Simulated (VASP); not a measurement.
ZnO (wurtzite): the mBJ gap over mesh and path against the volume, with shape and ions relaxed at 10.053 and from 11.424 up, while the three volumes between keep the c/a ratio and fractional positions of 11.424; LDA's own equilibrium is at 11.424 Å³/atom. VASP (PAW), 520 eV cut-off, 9×9×5 Γ-centred mesh, Gaussian smearing of 0.050 eV, potentials Zn O. mBJ is a potential without an energy functional, so only the levels count. Fit the value as a straight line in ln V.

```csv
V (Å³/atom),mBJ gap over mesh and path (eV)
10.053,2.676
10.396,2.659
10.739,2.638
11.081,2.616
11.424,2.593
11.767,2.569
```

Fit the rows as the text says and predict the value at 12.109.

The slope against ln V is -0.68 eV, the volume deformation potential of this gap. The line misses the rows by up to 0.004 and gives 2.553 at 12.109. The run gave 2.545, -0.008 from the line.

Left out are failed runs and those whose mesh is unfit for this quantity.

The compound is ZnO in the wurtzite structure.
